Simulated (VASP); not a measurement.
A convergence study with VASP on FePt (L1_0): one setting is varied, all else stays as given below, so the limit is that of these other settings. Each run relaxes cell and ions from the cell shown.

```yaml
crystal:
  lattice:
    - [2.72000, 0.00000, 0.00000]
    - [0.00000, 2.72000, 0.00000]
    - [0.00000, 0.00000, 3.71000]
  atoms:
    - { symbol: Fe, position: [0.00000, 0.00000, 0.00000], spin: 3.0 }
    - { symbol: Pt, position: [0.50000, 0.50000, 0.50000] }
```

Method: PBE GGA, VASP's PBE PAW potentials (set 64) (plane waves; VASP 6.6.1). The tightest run used: 550 eV cut-off, 18×18×13 Γ-centred mesh, first-order Methfessel-Paxton smearing of 0.10 eV, potentials Fe Pt.

| setting | relaxed volume (Å³/atom) | E (eV/atom) | moment (μB) | irreducible k-points |
|---|---|---|---|---|
| 2×2×1 mesh | 16.040 | -9.2232 | 1.500 | 3 |
| 3×3×2 mesh | 14.352 | -7.3895 | 4.031 | 6 |
| 4×4×3 mesh | 13.973 | -7.4509 | 3.256 | 12 |
| 5×5×4 mesh | 14.175 | -7.3680 | 3.710 | 18 |

These are the cheaper rows. On the 2×2×1 mesh the cell collapsed to a far different shape (a = 3.756 Å, c = 2.274 Å), an artefact of the coarse mesh, so that row doesn't describe the L1_0 phase. Estimate the results at 18×18×13 mesh, and how far the last row shown lies from them.

| quantity | tightest run | last row shown is off by |
|---|---|---|
| relaxed volume (Å³/atom) | 13.998 | 0.178 |
| E (eV/atom) | -7.4027 | 0.0347 |
| moment (μB) | 3.294 | 0.415 |

Left out are rungs that failed or repeat a setting and relaxations that didn't move; long series are thinned to 24 rows.

The compound is FePt in the L1_0 structure. The spin order is the one that the start imposed; others were not tried in this run.
